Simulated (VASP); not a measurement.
# Sr3V2O8 with rev-vdW-DF2 + U: from relaxation to properties, part 3 of 6

Aim: relax Sr3V2O8 with rev-vdW-DF2 + U, compute its properties on that cell and hold them against experiment. Left out of this account: 2 further runs (self-consistent run: a volume scan without its fit). The start is a cell from a database of measured crystal structures.

VASP 6.6.1; rev-vdW-DF2, DFT+U (V d 3 eV), spin-polarised from a ferromagnetic start; plane waves and PAW (Sr_sv, V_sv, O).

So far, gap on the k-mesh (eV): step 2 (full relaxation (rev-vdW-DF2 + U)) 3.75. The relaxed cell has a = 5.631, c = 20.206 Å (conventional setting).

## 3. Density, ELF and potential (rev-vdW-DF2 + U)

The relaxed cell gets a fresh self-consistent run, on a basis set for its own volume, to fix the density and to check the remaining stress.

INCAR reads:

```
SYSTEM = Sr3V2O8
PREC = Accurate
ENCUT = 520
EDIFF = 1E-06
NELM = 100
ISMEAR = 0
SIGMA = 0.05
LREAL = .FALSE.
ALGO = Normal
GGA = MK
AGGAC = 0
LUSE_VDW = .TRUE.
PARAM1 = 0.1234
PARAM2 = 0.711357
ZAB_VDW = -1.8867
LASPH = .TRUE.
NBANDS = 74
ISPIN = 2
MAGMOM = 0 0 0 2 2 0 0 0 0 0 0 0 0
LDAU = .TRUE.
LDAUTYPE = 2
LDAUL = -1 2 -1
LDAUU = 0 3 0
LDAUJ = 0 0 0
LDAUPRINT = 1
LMAXMIX = 4
LORBIT = 11
LWAVE = .FALSE.
LCHARG = .TRUE.
ISIF = 2
LELF = .TRUE.
LVHAR = .TRUE.
```

POSCAR reads:

```
Sr3V2O8
1.0
    2.8153953510      4.8764077914      0.0000000000
   -2.8153953510      4.8764077914      0.0000000000
    0.0000000000     -3.2509385276      6.7352845744
Sr V O
3 2 8
Direct
    0.0000000000      0.0000000000      0.0000000000
    0.7982961710      0.7982961710      0.3948885130
    0.2017038290      0.2017038290      0.6051114870
    0.5940169431      0.5940169431      0.7820508292
    0.4059830569      0.4059830569      0.2179491708
    0.6789399833      0.6789399833      0.0368199500
    0.3210600167      0.3210600167      0.9631800500
    0.7321899012      0.2303519877      0.6947317901
    0.7321899012      0.7321899012      0.6947317901
    0.2303519877      0.7321899012      0.6947317901
    0.2678100988      0.7696480123      0.3052682099
    0.7696480123      0.2678100988      0.3052682099
    0.2678100988      0.2678100988      0.3052682099
```

KPOINTS reads:

```
Automatic mesh
0
Gamma
4 4 4
0 0 0
```

Potentials, in the order of the species: Sr_sv, V_sv and O (PBE family, release 64).

Started as:

```console
$ mpirun -np 8 vasp_std
```

The log of the run:

```text
[banner, memory and clock lines left out]
running    8 mpi-ranks, on    1 nodes
 distrk:  each k-point on    8 cores,    1 groups
 distr:  one band on    1 cores,    8 groups

 POSCAR found type information on POSCAR SrV O
 POSCAR found :  3 types and      13 ions
 [... a notice as in an earlier step ...]

 [... a notice as in an earlier step ...]

 [... a notice as in an earlier step ...]

 LDA part: xc-table for (Slater+PW92), standard interpolation
|                                                                             |
|           W    W    AA    RRRRR   N    N  II  N    N   GGGG   !!!           |
|           W    W   A  A   R    R  NN   N  II  NN   N  G    G  !!!           |
|           W    W  A    A  R    R  N N  N  II  N N  N  G       !!!           |
|           W WW W  AAAAAA  RRRRR   N  N N  II  N  N N  G  GGG   !            |
|           WW  WW  A    A  R   R   N   NN  II  N   NN  G    G                |
|           W    W  A    A  R    R  N    N  II  N    N   GGGG   !!!           |
|                                                                             |
|     The number of bands has been changed from the values supplied in        |
|     The orbitals not found in the WAVECAR file will be initialized with     |
|     random numbers, which is usually adequate. For correlated               |
|     calculations, however, you should redo the groundstate calculation.     |
|     I found NBANDS = 74. Now, NBANDS = 80.                                  |
|                                                                             |

 POSCAR, INCAR and KPOINTS ok, starting setup
 FFT: planning ... GRIDC
 FFT: planning ... GRID_SOFT
 FFT: planning ... GRID
 WAVECAR not read
 entering main loop
       N       E                     dE             d eps       ncg     rms          rms(c)
DAV:   1     0.102550871377E+04    0.10255E+04   -0.55962E+04  4160   0.131E+03
DAV:   2    -0.169494192116E+02   -0.10425E+04   -0.98972E+03  4512   0.376E+02
DAV:   3    -0.976980416338E+02   -0.80749E+02   -0.79784E+02  5240   0.111E+02
DAV:   4    -0.997804391395E+02   -0.20824E+01   -0.20710E+01  6360   0.160E+01
DAV:   5    -0.998466068618E+02   -0.66168E-01   -0.66141E-01  5648   0.241E+00    0.748E+01
DAV:   6    -0.825997103553E+02    0.17247E+02   -0.12186E+02  5304   0.692E+01    0.431E+01
DAV:   7    -0.783805758661E+02    0.42191E+01   -0.10746E+02  4824   0.703E+01    0.394E+01
DAV:   8    -0.741295430064E+02    0.42510E+01   -0.12380E+01  4784   0.152E+01    0.197E+01
DAV:   9    -0.722552572751E+02    0.18743E+01   -0.25802E+00  5392   0.131E+01    0.474E+00
DAV:  10    -0.722466748847E+02    0.85824E-02   -0.48213E-01  4864   0.317E+00    0.210E+00
DAV:  11    -0.722290040972E+02    0.17671E-01   -0.99411E-02  5048   0.113E+00    0.621E-01
DAV:  12    -0.722293778367E+02   -0.37374E-03   -0.63124E-03  5544   0.442E-01    0.308E-01
DAV:  13    -0.722298736311E+02   -0.49579E-03   -0.22335E-03  5184   0.255E-01    0.222E-01
DAV:  14    -0.722299528830E+02   -0.79252E-04   -0.24169E-04  5608   0.655E-02    0.104E-01
DAV:  15    -0.722299637090E+02   -0.10826E-04   -0.33719E-05  5272   0.281E-02    0.419E-02
DAV:  16    -0.722299647738E+02   -0.10647E-05   -0.21585E-05  4944   0.193E-02    0.139E-02
DAV:  17    -0.722299636635E+02    0.11103E-05   -0.39249E-06  4784   0.101E-02    0.768E-03
DAV:  18    -0.722299630616E+02    0.60187E-06   -0.10031E-06  3240   0.754E-03
   1 F= -.72229963E+02 E0= -.72229963E+02  d E =-.421865E-16  mag=    -0.0000
```

The job ended after 2.2 min (8 MPI ranks of Intel Xeon Platinum 8488C (Sapphire Rapids), shared host; peak memory 2.5 GiB; 16 min of CPU time).

From OUTCAR (step 3):

```text
  LATTYP: Found a trigonal (rhomboedric) cell.
 ALAT       =     7.4788140509
 COS(alpha) =     0.7165716403

The static configuration has the point symmetry D_3d.

 Found     13 irreducible k-points:

   k-points           NKPTS =     13   k-points in BZ     NKDIM =     13   number of bands    NBANDS=     80

   ENCUT  =  520.0 eV  38.22 Ry    6.18 a.u.  10.47 10.47 13.91*2*pi/ulx,y,z

   NELECT =     104.0000    total number of electrons

atom =   4  type =  2  l = 2

 onsite density matrix

spin component  1

  0.3278  0.0000 -0.0000  0.0761  0.0000
  0.0000  0.2905  0.0000 -0.0000  0.0761
 -0.0000  0.0000  0.3858 -0.0000  0.0000
  0.0761 -0.0000 -0.0000  0.2905 -0.0000
  0.0000  0.0761  0.0000 -0.0000  0.3278

spin component  2

  0.3278  0.0000 -0.0000  0.0761 -0.0000
  0.0000  0.2905  0.0000  0.0000  0.0761
 -0.0000  0.0000  0.3858 -0.0000  0.0000
  0.0761  0.0000 -0.0000  0.2905 -0.0000
 -0.0000  0.0761  0.0000 -0.0000  0.3278

 occupancies and eigenvectors

  o =  0.2308  v =  0.0000  0.0000  0.0000  0.0000  0.0000 -0.6173  0.0000 -0.0000  0.7867 -0.0000      0.0000  0.0000  0.0000  0.0000  0.0000  0.0000  0.0000  0.0000  0.0000  0.0000
  o =  0.2308  v =  0.0000  0.0000  0.0000  0.0000  0.0000  0.0000 -0.7867 -0.0000  0.0000  0.6173      0.0000  0.0000  0.0000  0.0000  0.0000  0.0000  0.0000  0.0000  0.0000  0.0000
  o =  0.2308  v = -0.6173  0.0000 -0.0000  0.7867  0.0000  0.0000  0.0000  0.0000  0.0000  0.0000      0.0000  0.0000  0.0000  0.0000  0.0000  0.0000  0.0000  0.0000  0.0000  0.0000
  o =  0.2308  v =  0.0000 -0.7867 -0.0000 -0.0000  0.6173  0.0000  0.0000  0.0000  0.0000  0.0000      0.0000  0.0000  0.0000  0.0000  0.0000  0.0000  0.0000  0.0000  0.0000  0.0000
  o =  0.3858  v =  0.0000  0.0000  0.0000  0.0000  0.0000  0.0000  0.0000 -1.0000 -0.0000  0.0000      0.0000  0.0000  0.0000  0.0000  0.0000  0.0000  0.0000  0.0000  0.0000  0.0000
  o =  0.3858  v =  0.0000  0.0000 -1.0000 -0.0000  0.0000  0.0000  0.0000  0.0000  0.0000  0.0000      0.0000  0.0000  0.0000  0.0000  0.0000  0.0000  0.0000  0.0000  0.0000  0.0000
  o =  0.3874  v =  0.0000  0.0000  0.0000  0.0000  0.0000 -0.7867  0.0000  0.0000 -0.6173  0.0000      0.0000  0.0000  0.0000  0.0000  0.0000  0.0000  0.0000  0.0000  0.0000  0.0000
  o =  0.3874  v =  0.0000  0.0000  0.0000  0.0000  0.0000  0.0000  0.6173  0.0000 -0.0000  0.7867      0.0000  0.0000  0.0000  0.0000  0.0000  0.0000  0.0000  0.0000  0.0000  0.0000
  o =  0.3875  v = -0.7867  0.0000  0.0000 -0.6173 -0.0000  0.0000  0.0000  0.0000  0.0000  0.0000      0.0000  0.0000  0.0000  0.0000  0.0000  0.0000  0.0000  0.0000  0.0000  0.0000
  o =  0.3875  v =  0.0000  0.6173  0.0000  0.0000  0.7867  0.0000  0.0000  0.0000  0.0000  0.0000      0.0000  0.0000  0.0000  0.0000  0.0000  0.0000  0.0000  0.0000  0.0000  0.0000

atom =   5  type =  2  l = 2

 onsite density matrix

spin component  1

spin component  2

 occupancies and eigenvectors

 E-fermi :   1.7678

 spin component 1
 k-point     1 :       0.0000    0.0000    0.0000
  band No.  band energies     occupation
    ...
     48       1.0337      1.00000
     49       1.1580      1.00000
     50       1.1580      1.00000
     51       1.2302      1.00000
     52       1.4900      1.00000
     53       5.4890      0.00000
     54       5.4890      0.00000
     55       5.5255      0.00000
     56       5.5255      0.00000
     57       6.3446      0.00000
    ...

 k-point     2 :       0.2500    0.0000    0.0000
  band No.  band energies     occupation
    ...
     48       1.0238      1.00000
     49       1.1055      1.00000
     50       1.1327      1.00000
     51       1.1953      1.00000
     52       1.2652      1.00000
     53       5.3910      0.00000
     54       5.5439      0.00000
     55       5.6221      0.00000
     56       5.6797      0.00000
     57       6.4464      0.00000
    ...

 k-point     3 :       0.5000    0.0000    0.0000
  band No.  band energies     occupation
    ...
     48       0.8547      1.00000
     49       0.9711      1.00000
     50       1.0872      1.00000
     51       1.1983      1.00000
     52       1.2659      1.00000
     53       5.2423      0.00000
     54       5.6500      0.00000
     55       5.7280      0.00000
     56       5.8382      0.00000
     57       6.2062      0.00000
    ...

 k-point     4 :       0.2500    0.2500    0.0000
  band No.  band energies     occupation
    ...
     48       0.9486      1.00000
     49       1.0692      1.00000
     50       1.2015      1.00000
     51       1.2149      1.00000
     52       1.3425      1.00000
     53       5.4689      0.00000
     54       5.5393      0.00000
     55       5.5696      0.00000
     56       5.6511      0.00000
     57       6.3658      0.00000
    ...

Total vdW correction in eV:     17.8635188

  Total        0.0024663      0.0024663      0.0147138      0.0000000      0.0000000     -0.0000000
  in kB        0.0213665      0.0213665      0.1274704      0.0000000      0.0000000     -0.0000000
  external PRESSURE =       0.0567345 kB  Pullay stress =       0.0000000 kB

  energy-cutoff  :      520.00
  volume of cell :      184.94
      direct lattice vectors                 reciprocal lattice vectors
     2.815395351  4.876407791  0.000000000     0.177594951  0.102534493  0.049490609
    -2.815395351  4.876407791  0.000000000    -0.177594951  0.102534493  0.049490609
     0.000000000 -3.250938528  6.735284574     0.000000000  0.000000000  0.148471826

 POSITION                                       TOTAL-FORCE (eV/Angst)
 -----------------------------------------------------------------------------------
      0.00000      0.00000      0.00000        -0.000000     -0.000000      0.000000
      0.00000      6.50188      2.65969        -0.000000     -0.000000     -0.002437
      0.00000      0.00000      4.07560        -0.000000     -0.000000      0.002437
      0.00000      3.25094      5.26733        -0.000000     -0.000000     -0.003853
      0.00000      3.25094      1.46795        -0.000000      0.000000      0.003853
      0.00000      6.50188      0.24799        -0.000000      0.000000      0.005141
      0.00000      0.00000      6.48729        -0.000000     -0.000000     -0.005141
      1.41287      2.43522      4.67922         0.006871     -0.003967     -0.003071
      0.00000      4.88238      4.67922        -0.000000      0.007934     -0.003071
     -1.41287      2.43522      4.67922        -0.006871     -0.003967     -0.003071
     -1.41287      4.06666      2.05607        -0.006871      0.003967      0.003071
      1.41287      4.06666      2.05607         0.006871      0.003967      0.003071
      0.00000      1.61949      2.05607        -0.000000     -0.007934      0.003071
 -----------------------------------------------------------------------------------
    total drift:                                0.000000      0.000000     -0.000000

  FREE ENERGIE OF THE ION-ELECTRON SYSTEM (eV)
  ---------------------------------------------------
  free  energy   TOTEN  =       -72.2299630616 eV

  energy  without entropy=      -72.2299630616  energy(sigma->0) =      -72.22996306

Total vdW correction in eV:     17.8636183

 total charge
# of ion       s       p       d       tot
------------------------------------------
    1        1.992   5.753   0.171   7.916
    2        1.996   5.764   0.196   7.955
    3        1.996   5.764   0.196   7.955
    4        2.416   6.446   3.195  12.056
    5        2.416   6.446   3.195  12.056
    6        1.572   3.425   0.000   4.998
    7        1.572   3.425   0.000   4.998
    8        1.569   3.442   0.000   5.011
    9        1.569   3.442   0.000   5.011
   10        1.569   3.442   0.000   5.011
   11        1.569   3.442   0.000   5.011
   12        1.569   3.442   0.000   5.011
   13        1.569   3.442   0.000   5.011
--------------------------------------------------
tot         23.374  57.675   6.952  88.001

 magnetization (x)
# of ion       s       p       d       tot
------------------------------------------
    1        0.000   0.000  -0.000  -0.000
    2        0.000   0.000  -0.000  -0.000
    3        0.000   0.000  -0.000  -0.000
    4        0.000  -0.000   0.000   0.000
    5        0.000  -0.000   0.000   0.000
    6        0.000   0.000   0.000   0.000
    7        0.000   0.000   0.000   0.000
    8        0.000   0.000   0.000   0.000
    9        0.000   0.000   0.000   0.000
   10        0.000   0.000   0.000   0.000
   11        0.000   0.000   0.000   0.000
   12        0.000   0.000   0.000   0.000
   13        0.000   0.000   0.000   0.000
--------------------------------------------------
tot          0.000   0.000   0.000   0.000

[... 3 parts as in an earlier step ...]

[... 9 further parts left out ...]
```

With spin, VASP writes an ELF for each channel.

Numbers from this step:

* SCF cycles: 18
* bands: 80
* free energy (TOTEN): -72.2300 eV
* Fermi energy: 1.768 eV
* pressure: 0.005673 GPa
* least direct gap on the k-mesh: 3.941 eV

Valence electrons inside each PAW sphere by angular momentum. Sphere charges, by row:

| atom | s (e) | p (e) | d (e) | tot (e) |
| --- | --- | --- | --- | --- |
| Sr1 | 1.992 | 5.753 | 0.171 | 7.916 |
| Sr2 | 1.996 | 5.764 | 0.196 | 7.955 |
| Sr3 | 1.996 | 5.764 | 0.196 | 7.955 |
| V4 | 2.416 | 6.446 | 3.195 | 12.06 |
| V5 | 2.416 | 6.446 | 3.195 | 12.06 |
| O6 | 1.572 | 3.425 | 0 | 4.998 |
| O7 | 1.572 | 3.425 | 0 | 4.998 |
| O8 | 1.569 | 3.442 | 0 | 5.011 |
| O9 | 1.569 | 3.442 | 0 | 5.011 |
| O10 | 1.569 | 3.442 | 0 | 5.011 |
| O11 | 1.569 | 3.442 | 0 | 5.011 |
| O12 | 1.569 | 3.442 | 0 | 5.011 |
| O13 | 1.569 | 3.442 | 0 | 5.011 |

ELF of up spins in the ac plane of the conventional cell at fractional y = 0.000, with atoms of Sr and V and O within 0.2 Å of it. It is the smooth field of the valence electrons, not physical close to the nuclei.

Values, 24 rows by 16 columns, each cell a mean:
```
0.73 0.77 0.63 0.25 0.05 0.03 0.03 0.03 0.03 0.03 0.03 0.04 0.11 0.47 0.74 0.75
0.19 0.15 0.21 0.38 0.47 0.41 0.23 0.08 0.05 0.15 0.33 0.46 0.44 0.29 0.15 0.17
0.03 0.12 0.42 0.68 0.73 0.62 0.35 0.10 0.06 0.21 0.51 0.70 0.72 0.57 0.24 0.05
0.48 0.38 0.22 0.19 0.25 0.18 0.07 0.04 0.04 0.05 0.12 0.23 0.23 0.18 0.30 0.45
0.63 0.78 0.77 0.33 0.06 0.25 0.53 0.66 0.68 0.60 0.39 0.11 0.13 0.62 0.81 0.70
0.70 0.70 0.54 0.17 0.14 0.59 0.81 0.70 0.61 0.79 0.74 0.33 0.08 0.37 0.66 0.71
0.48 0.42 0.27 0.10 0.07 0.28 0.50 0.61 0.63 0.57 0.40 0.15 0.05 0.18 0.36 0.46
0.62 0.80 0.75 0.41 0.08 0.02 0.03 0.05 0.05 0.04 0.03 0.03 0.22 0.62 0.81 0.71
0.57 0.50 0.36 0.19 0.07 0.03 0.02 0.02 0.03 0.02 0.03 0.05 0.12 0.28 0.44 0.55
0.63 0.61 0.27 0.27 0.46 0.41 0.20 0.05 0.03 0.11 0.32 0.47 0.39 0.19 0.48 0.65
0.42 0.29 0.30 0.61 0.71 0.62 0.33 0.07 0.04 0.18 0.50 0.69 0.69 0.45 0.24 0.37
0.03 0.06 0.14 0.22 0.24 0.18 0.08 0.02 0.02 0.04 0.13 0.23 0.24 0.19 0.09 0.04
0.04 0.07 0.21 0.34 0.36 0.28 0.12 0.03 0.02 0.07 0.21 0.34 0.36 0.28 0.12 0.05
0.53 0.39 0.30 0.58 0.72 0.63 0.35 0.08 0.04 0.20 0.52 0.70 0.68 0.41 0.30 0.49
0.60 0.55 0.23 0.20 0.35 0.30 0.14 0.03 0.02 0.07 0.23 0.35 0.28 0.15 0.42 0.61
0.59 0.60 0.49 0.26 0.07 0.02 0.02 0.03 0.03 0.02 0.02 0.04 0.15 0.39 0.56 0.60
0.67 0.80 0.72 0.38 0.07 0.03 0.06 0.09 0.10 0.08 0.05 0.03 0.20 0.58 0.80 0.74
0.41 0.34 0.19 0.06 0.09 0.38 0.63 0.71 0.72 0.68 0.52 0.21 0.04 0.11 0.27 0.38
0.71 0.77 0.67 0.23 0.13 0.57 0.81 0.71 0.63 0.80 0.73 0.31 0.10 0.48 0.76 0.74
0.69 0.78 0.71 0.28 0.05 0.16 0.38 0.51 0.53 0.45 0.27 0.07 0.11 0.53 0.79 0.73
0.32 0.23 0.18 0.29 0.38 0.28 0.11 0.04 0.03 0.06 0.20 0.36 0.36 0.22 0.19 0.29
0.03 0.12 0.43 0.69 0.74 0.64 0.37 0.11 0.07 0.23 0.53 0.71 0.73 0.58 0.25 0.05
0.34 0.26 0.19 0.26 0.35 0.30 0.17 0.06 0.04 0.10 0.24 0.35 0.32 0.21 0.21 0.32
0.66 0.78 0.74 0.34 0.04 0.02 0.03 0.03 0.03 0.03 0.02 0.02 0.15 0.59 0.80 0.72
```
Columns run along a (5.6 Å), rows up along c (20.2 Å), edges of the conventional cell, whose origin can differ from the input's. Atoms in or near the plane, at fractional coordinates: Sr at (0.00, 0.00), Sr at (0.00, 0.80), Sr at (0.00, 0.20), V at (0.00, 0.59), V at (0.00, 0.41), O at (0.00, 0.68), O at (0.00, 0.32), O at (0.50, 0.23), O at (0.50, 0.77).

ELF of down spins in the ac plane of the conventional cell at fractional y = 0.000, with atoms of Sr and V and O within 0.2 Å of it. It is the smooth field of the valence electrons, not physical close to the nuclei.

Ten even steps from '_' (0.02) to '@' (0.81), each cell a mean:
```
%%@@##::________________..++@@@@
::..::==++==::____..--++++--....
__..++%%%%##==..__::**%%%%**::__
++==::::::::________..::::::--++
##@@@@--__::**%%%%##==....##@@%%
%%%%**....##@@%%##@@@@--__==%%%%
++++--____--**####**==..__::==++
##@@@@==________________::##@@%%
****==::________________..--++**
####----++==::____..--++==::++##
++----##%%##--____::**%%%%++::==
____..::::::________..::::::____
____::--==--..______::====--..__
**==--##%%##==____::**%%%%==--++
##**::::==--..______::==--..++##
####++--________________..==**##
%%@@%%==________..______::##@@@@
==--::____==##%%%%%%**::__..--==
%%@@%%::..**@@%%##@@%%--..++@@@@
%%@@%%--__..==****++--__..**@@@@
--::::--==--..______::====::::--
__..++%%@@##==..__::**%%%%##::__
==--::--==--..____..::==--::::--
%%@@@@==________________..##@@%%
```
Columns run along a (5.6 Å), rows up along c (20.2 Å), edges of the conventional cell, whose origin can differ from the input's. Atoms in or near the plane, at fractional coordinates: Sr at (0.00, 0.00), Sr at (0.00, 0.80), Sr at (0.00, 0.20), V at (0.00, 0.59), V at (0.00, 0.41), O at (0.00, 0.68), O at (0.00, 0.32), O at (0.50, 0.23), O at (0.50, 0.77).

Electrostatic potential energy in the ac plane of the conventional cell at fractional y = 0.000, with atoms of Sr and V and O within 0.2 Å of it. With pseudopotentials it is smooth inside the atoms' cores, unlike the true potential.

Ten even steps from '_' (-48 eV) to '@' (6 eV), each cell a mean:
```
++**##%%@@@@@@@@@@@@@@@@@@##**++
%%@@@@@@@@@@@@@@@@@@@@@@@@@@@@%%
@@@@@@@@@@@@@@@@@@@@@@@@@@@@@@@@
##%%%%@@@@@@@@@@@@@@@@@@@@@@%%##
==++**%%@@@@@@%%##@@@@@@%%##**==
++**##%%@@@@**____--@@@@@@%%##**
%%@@@@@@@@@@@@%%%%@@@@@@@@@@@@%%
__--@@@@@@@@@@@@@@@@@@@@@@@@##__
--**%%@@@@@@@@@@@@@@@@@@@@@@##==
____==%%@@@@@@@@@@@@@@@@@@##::__
--++##@@@@@@@@@@@@@@@@@@@@%%**==
@@@@@@@@@@@@@@@@@@@@@@@@@@@@@@@@
@@@@@@@@@@@@@@@@@@@@@@@@@@@@@@@@
..--**%%@@@@@@@@@@@@@@@@@@%%==::
__..++%%@@@@@@@@@@@@@@@@@@##::__
--**@@@@@@@@@@@@@@@@@@@@@@@@%%==
..==@@@@@@@@@@@@@@@@@@@@@@@@##::
%%%%@@@@@@@@@@##**%%@@@@@@@@@@%%
++**##%%@@@@##..__--@@@@@@##**++
==++##%%@@@@@@@@@@@@@@@@%%##**++
%%%%@@@@@@@@@@@@@@@@@@@@@@@@%%%%
@@@@@@@@@@@@@@@@@@@@@@@@@@@@@@@@
%%%%@@@@@@@@@@@@@@@@@@@@@@@@%%%%
==++**%%@@@@@@@@@@@@@@@@%%##**++
```
Columns run along a (5.6 Å; values clipped at the 3rd and 97th percentile), rows up along c (20.2 Å), edges of the conventional cell, whose origin can differ from the input's. Atoms in or near the plane, at fractional coordinates: Sr at (0.00, 0.00), Sr at (0.00, 0.80), Sr at (0.00, 0.20), V at (0.00, 0.59), V at (0.00, 0.41), O at (0.00, 0.68), O at (0.00, 0.32), O at (0.50, 0.23), O at (0.50, 0.77).

In this run the pressure is 0.01 GPa, small enough to go on.

[end of part 3 of 6]

[Lines on the potential files, build, host, timing and source positions are cut from VASP's logs without a mark.]

[Logs are printed without paths, hosts, clocks, repeated set-up lines and the standing remarks that a program may print on its own settings, such as how far it seeks lower states.]

[Hosts, paths, dates, database ids (printed as entryN), source tags and the programs' standing remarks are cut or masked in the printed files.]

[A measured line is paired with the nearest computed mode of its activity, which favours agreement.]

[In band tables of VASP the shares of atoms and orbitals are scaled to a sum of 1 inside the atoms' spheres.]
